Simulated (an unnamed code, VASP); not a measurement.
# SnO (wurtzite type (invented)) in two plane-wave programs, part 2 of 2

Wanted: the spread between two codes on one cell, functional and k mesh. The cell is generated by rule, not measured, and may not be a known phase. Of the first pair: The cell is taken from a series of runs on this material, whose earlier steps may have relaxed, scaled, displaced or heated it; both programs get it as it stands.

VASP 6.6.1 and the unnamed code.

So far: The starting structure; VASP: relaxation of cell and atoms, PBE, pair 1; the unnamed code: relaxation of cell and atoms, PBE, pair 1; Differences.

### 5. VASP: relaxation of cell and atoms, PBE, pair 2

Level of this step: PBE; plane waves and PAW (Sn_d, O); invented cell (VASP).

The relaxed volume is the usual yardstick between codes: in a stiff, nearly cubic crystal its relative difference is about their pressure difference at one cell divided by the bulk modulus. Its start cell is another than that of the pair before, and may be another structure of the material.

Input file INCAR:

```
SYSTEM = SnO
PREC = Accurate
ENCUT = 600
EDIFF = 1E-07
NELM = 120
ISMEAR = 0
SIGMA = 0.1
LREAL = .FALSE.
ALGO = Normal
GGA = PE
NBANDS = 26
LORBIT = 11
LWAVE = .FALSE.
LCHARG = .FALSE.
ISIF = 3
IBRION = 2
NSW = 80
EDIFFG = -0.005
LASPH = .TRUE.
GGA_COMPAT = .FALSE.
NELMIN = 4
EFERMI = MIDGAP
KPAR = 2
```

Input file POSCAR:

```
SnO
1.0
    4.1380838312      0.0000000000      0.0000000000
   -2.0690419156      3.5836859400      0.0000000000
    0.0000000000      0.0000000000      5.5387264129
Sn O
2 2
Direct
    0.3333332800      0.6666665600      0.9871154711
    0.6666667200      0.3333334400      0.4871154711
    0.3333332800      0.6666665600      0.3878845713
    0.6666667200      0.3333334400      0.8878845713
```

Input file KPOINTS:

```
Automatic mesh
0
Gamma
6 6 4
0 0 0
```

PAW data sets: Sn_d and O (PBE family, release 64).

Launch:

```sh
$ mpirun -np 2 vasp_std
```

Numbers of over 12 decimals in the logs are rounded to 6 here.

What it wrote:

```text
[... set-up lines as in an earlier step ...]
 entering main loop
       N       E                     dE             d eps       ncg     rms          rms(c)
DAV:   1     0.450227608095E+03    0.45023E+03   -0.22020E+04  1106   0.240E+03
DAV:   2     0.493202482315E+02   -0.40091E+03   -0.38939E+03  1156   0.583E+02
DAV:   3    -0.213362192096E+02   -0.70656E+02   -0.69311E+02  1336   0.203E+02
DAV:   4    -0.253280511879E+02   -0.39918E+01   -0.39614E+01  1208   0.504E+01
[...]
DAV:  14    -0.211421914752E+02   -0.99165E-06   -0.13929E-05  1382   0.208E-02    0.836E-03
DAV:  15    -0.211421906647E+02    0.81043E-06   -0.41469E-06  1320   0.138E-02    0.133E-03
DAV:  16    -0.211421906531E+02    0.11608E-07   -0.32158E-07   846   0.381E-03
   1 F= -.21142191E+02 E0= -.21142191E+02  d E =-.211422E+02
[... from here on, the cycles between the ionic steps are left out ...]
   2 F= -.21142339E+02 E0= -.21142339E+02  d E =-.148248E-03
   3 F= -.21142343E+02 E0= -.21142343E+02  d E =-.152694E-03
   4 F= -.21142412E+02 E0= -.21142412E+02  d E =-.687900E-04
   5 F= -.21142430E+02 E0= -.21142430E+02  d E =-.863287E-04
   6 F= -.21142430E+02 E0= -.21142430E+02  d E =-.865722E-04
   7 F= -.21142444E+02 E0= -.21142444E+02  d E =-.138980E-04
   8 F= -.21142454E+02 E0= -.21142454E+02  d E =-.237876E-04
   9 F= -.21142464E+02 E0= -.21142464E+02  d E =-.979889E-05
 trial-energy change:   -0.000010  1 .order   -0.000009   -0.000013   -0.000006
 step:   1.3283(harm=  1.3283)  dis= 0.00073  next Energy=   -21.142466 (dE=-0.120E-04)
 reached required accuracy - stopping structural energy minimisation
```

OUTCAR, selected parts (step 5):

```text
  Total       -0.0118906     -0.0118906     -0.0037151      0.0000000     -0.0000000      0.0000000
  in kB       -0.2313502     -0.2313502     -0.0722839      0.0000000     -0.0000000      0.0000000
  external PRESSURE =      -0.1783281 kB  Pullay stress =       0.0000000 kB

 POSITION                                       TOTAL-FORCE (eV/Angst)
 -----------------------------------------------------------------------------------
     -0.00000      2.39581      5.44923         0.000000      0.000000     -0.002197
      2.07483      1.19791      2.68830        -0.000000     -0.000000     -0.002197
     -0.00000      2.39581      2.14333         0.000000      0.000000      0.002197
      2.07483      1.19791      4.90426        -0.000000     -0.000000      0.002197
 -----------------------------------------------------------------------------------
    total drift:                                0.000000     -0.000696     -0.000316

  FREE ENERGIE OF THE ION-ELECTRON SYSTEM (eV)
  ---------------------------------------------------
  free  energy   TOTEN  =       -21.1424635055 eV

  energy  without entropy=      -21.1424635055  energy(sigma->0) =      -21.14246351

[... 1 part as in an earlier step ...]

[... 3 further parts left out ...]
[key lines of the parts left out:]
E-fermi :   5.9762
```

### 6. The unnamed code: relaxation of cell and atoms, PBE, pair 2

Its own start cell and the same functional, mesh and smearing now go to the unnamed code, which takes its cutoff from its data sets.

The two relaxations start from unlike cells of this crystal, so only their ends are compared.

Input file input.yaml:

```yaml
crystal:
  lattice:
    - [3.607282, 0.0, 0.0]
    - [-1.803641, 3.123998, 0.0]
    - [0.0, 0.0, 5.89069]
  atoms:
    - { symbol: Sn, position: [0.333333, 0.666667, 0.0] }
    - { symbol: Sn, position: [0.666667, 0.333333, 0.5] }
    - { symbol: O, position: [0.333333, 0.666667, 0.375] }
    - { symbol: O, position: [0.666667, 0.333333, 0.875] }
kpoints:
  mp_grid: { grid: [6, 6, 4] }
hamiltonian:
  xc: pbe
scf:
  occupations: { method: gaussian, width: 0.1 }
output:
  forces: true
  stress: true
  eigenvalues: true
relax:
  adjacent_minimum: "off"
  f_tol: 0.05
  max_steps: 80
  cell: { stress_tol: 0.5 }
```

Launch:

```sh
$ dft run input.yaml --threads 2 --pin off --max-ram 5120MiB --backend cpu --events-out ev --progress --plain --runs-dir out
```

What it wrote:

```text
[...]
cell:  # Å, volume = 82.5973 Å³
    - [4.142424, -9.902109082583556e-18, -6.133502478280207e-18]
    - [-2.071212, 3.587444, 3.066751239140114e-18]
    - [-1.001600674688628e-17, 0, 5.558101]
  atoms:
    - { symbol: Sn, position: [0.333333, 0.666667, -0.011390] }
    - { symbol: Sn, position: [0.666667, 0.333333, 0.488610] }
    - { symbol: O, position: [0.333333, 0.666667, 0.386390] }
    - { symbol: O, position: [0.666667, 0.333333, 0.886390] }
[key lines of the parts left out:]
SCF converged after 5 iterations
Free energy (F): -13181.794767 eV
Fermi energy:    8.331869 eV
P = ⅓ Tr σ = -0.0421 GPa (-0.421 kbar)
```

It took 37 s on 2 threads of Arm Neoverse N1, shared host.

### 7. Side by side

Compared:

```tsv
quantity	unnamed code	VASP	difference
volume (Å³)	82.60	82.35	+0.31 %
edge a after relaxation, in the typed setting (Å)	4.142	4.150	-0.18 %
edge c after relaxation, in the typed setting (Å)	5.558	5.522	+0.66 %
```

### 8. The unnamed code: relaxation of cell and atoms, PBE, pair 3

The relaxed volume is the usual yardstick between codes: in a stiff, nearly cubic crystal its relative difference is about their pressure difference at one cell divided by the bulk modulus. Its start cell is another than that of the pair before, and may be another structure of the material.

The cell is taken from a series of runs on this material, whose earlier steps may have relaxed, scaled, displaced or heated it; both programs get it as it stands.

Input file input.yaml:

```yaml
crystal:
  lattice:
    - [4.1424237035, 0.0, 0.0]
    - [-2.0712118518, 3.5874441605, 0.0]
    - [0.0, 0.0, 5.5581009943]
  atoms:
    - { symbol: Sn, position: [0.3333333333, 0.6666666667, -0.0113899614] }
    - { symbol: Sn, position: [0.6666666667, 0.3333333333, 0.4886100386] }
    - { symbol: O, position: [0.3333333333, 0.6666666667, 0.3863899614] }
    - { symbol: O, position: [0.6666666667, 0.3333333333, 0.8863899614] }
kpoints:
  mp_grid: { grid: [9, 9, 6] }
hamiltonian:
  xc: pbe
scf:
  occupations: { method: gaussian, width: 0.02 }
output:
  forces: true
  stress: true
  eigenvalues: true
relax:
  adjacent_minimum: "off"
  f_tol: 0.005
  max_steps: 80
  cell: { stress_tol: 0.05 }
```

What it wrote:

```text
[...]
Crystal: 4 atoms, lattice volume = 82.597 Å³
Basis set: ecut = 420 eV, 1591 PW (Γ), exchange–correlation on 60×60×80 points (8 copies of the dense FFT grid, shifted against one another)
Bands: 24, of which v1, the nominal top of the filled ones, is band 20 counted from 1 (19 counted from 0)
Symmetry: 12 space group operations
[...]
k-points: 48 of 486 (time reversal used)
[...]
--- Relaxed structure (4 steps of the walk, 4 accepted, 1 SCFs on fresh bases) ---
[...]
cell:  # Å, volume = 82.4854 Å³
    - [4.153097, 2.8941678284939408e-11, 0]
    - [-2.076548, 3.596687, 0]
    - [0, 0, 5.522078]
  atoms:
    - { symbol: Sn, position: [0.333333, 0.666667, -0.012321] }
    - { symbol: Sn, position: [0.666667, 0.333333, 0.487679] }
    - { symbol: O, position: [0.333333, 0.666667, 0.387321] }
    - { symbol: O, position: [0.666667, 0.333333, 0.887321] }
[key lines of the parts left out:]
SCF converged after 6 iterations
Free energy (F): -13181.793995 eV
Fermi energy:    8.339824 eV
P = ⅓ Tr σ = 0.0176 GPa (0.176 kbar)
```

Elapsed: 37 s, on 2 threads of Arm Neoverse N1, shared host.

### 9. VASP: relaxation of cell and atoms, PBE, pair 3

The same cell, functional, mesh and smearing now go to VASP, with its own data sets.

Changes to INCAR since step 5:

```diff
@@ -6,3 +6,3 @@
 ISMEAR = 0
-SIGMA = 0.1
+SIGMA = 0.02
 LREAL = .FALSE.
```

Input file POSCAR:

```
SnO
1.0
    4.1424240000      0.0000000000      0.0000000000
   -2.0712120000      3.5874440000      0.0000000000
    0.0000000000      0.0000000000      5.5581010000
Sn O
2 2
Direct
    0.3333332869      0.6666665738      0.9886099587
    0.6666667131      0.3333334262      0.4886100486
    0.3333332869      0.6666665738      0.3863898839
    0.6666667131      0.3333334262      0.8863899738
```

Input file KPOINTS:

```
Automatic mesh
0
Gamma
9 9 6
0 0 0
```

Launch:

```sh
$ mpirun -np 2 vasp_std
```

What it wrote:

```text
[... set-up lines as in an earlier step ...]
 entering main loop
       N       E                     dE             d eps       ncg     rms          rms(c)
DAV:   1     0.444724835269E+03    0.44472E+03   -0.22303E+04  2524   0.242E+03
DAV:   2     0.485571179759E+02   -0.39617E+03   -0.38572E+03  2616   0.579E+02
DAV:   3    -0.214518174711E+02   -0.70009E+02   -0.68284E+02  3016   0.202E+02
DAV:   4    -0.253467004973E+02   -0.38949E+01   -0.38672E+01  2760   0.500E+01
[...]
DAV:  14    -0.211404401716E+02   -0.11149E-05   -0.15159E-05  3134   0.214E-02    0.830E-03
DAV:  15    -0.211404393864E+02    0.78520E-06   -0.40256E-06  3068   0.138E-02    0.130E-03
DAV:  16    -0.211404393756E+02    0.10806E-07   -0.28655E-07  1822   0.365E-03
   1 F= -.21140439E+02 E0= -.21140439E+02  d E =-.211404E+02
[... from here on, the cycles between the ionic steps are left out ...]
   2 F= -.21140634E+02 E0= -.21140634E+02  d E =-.195025E-03
   3 F= -.21140909E+02 E0= -.21140909E+02  d E =-.469919E-03
   4 F= -.21141035E+02 E0= -.21141035E+02  d E =-.125454E-03
   5 F= -.21141036E+02 E0= -.21141036E+02  d E =-.126846E-03
   6 F= -.21141129E+02 E0= -.21141129E+02  d E =-.924378E-04
   7 F= -.21141144E+02 E0= -.21141144E+02  d E =-.107928E-03
[...]
reached required accuracy - stopping structural energy minimisation
```

From OUTCAR (step 9):

```text
  Total        0.0054351      0.0054351      0.0102132      0.0000000      0.0000000      0.0000000
  in kB        0.1057658      0.1057657      0.1987457      0.0000000      0.0000000      0.0000000
  external PRESSURE =       0.1367591 kB  Pullay stress =       0.0000000 kB

 POSITION                                       TOTAL-FORCE (eV/Angst)
 -----------------------------------------------------------------------------------
      0.00000      2.39494      5.45282        -0.000000      0.000000     -0.001759
      2.07408      1.19747      2.69032        -0.000000     -0.000000     -0.001759
      0.00000      2.39494      2.14404        -0.000000     -0.000000      0.001759
      2.07408      1.19747      4.90654         0.000000      0.000000      0.001759
 -----------------------------------------------------------------------------------
    total drift:                                0.000000     -0.000606     -0.000826

  FREE ENERGIE OF THE ION-ELECTRON SYSTEM (eV)
  ---------------------------------------------------
  free  energy   TOTEN  =       -21.1411440688 eV

  energy  without entropy=      -21.1411440688  energy(sigma->0) =      -21.14114407

[... 2 parts as in an earlier step ...]

[... 2 further parts left out ...]
[key lines of the parts left out:]
E-fermi :   5.9596
```

### 10. Differences

The two programs side by side:

```tsv
quantity	unnamed code	VASP	difference
volume (Å³)	82.49	82.33	+0.19 %
edge a after relaxation, in the typed setting (Å)	4.153	4.148	+0.12 %
edge c after relaxation, in the typed setting (Å)	5.522	5.525	-0.05 %
```

### 11. Results

```json
{
 "difference in edge a after relaxation, in the typed setting (relaxation of cell and atoms, PBE, pair 1)": "0.18 %",
 "difference in edge c after relaxation, in the typed setting (relaxation of cell and atoms, PBE, pair 2)": "0.66 %",
 "difference in volume (relaxation of cell and atoms, PBE, pair 3)": "0.19 %"
}
```

What this shows: The difference in edge c after relaxation, in the typed setting is 0.66 % (relaxation of cell and atoms, PBE, pair 2), within the 1.2 % picked in this series as the mark of a large difference, as far as the stopping tolerances let one tell. How closely two codes agree says nothing of how well the functional describes the real material.

[Lines on the potential files, build, host, timing and source positions are cut from VASP's logs without a mark.]

[Logs are printed without paths, hosts, clocks, repeated set-up lines and the standing remarks that a program may print on its own settings, such as how far it seeks lower states.]

[Hosts, paths, dates, database ids (printed as entryN), source tags and the programs' standing remarks are cut or masked in the printed files.]

[VASP runs that did not converge can be left out without a line of their own.]
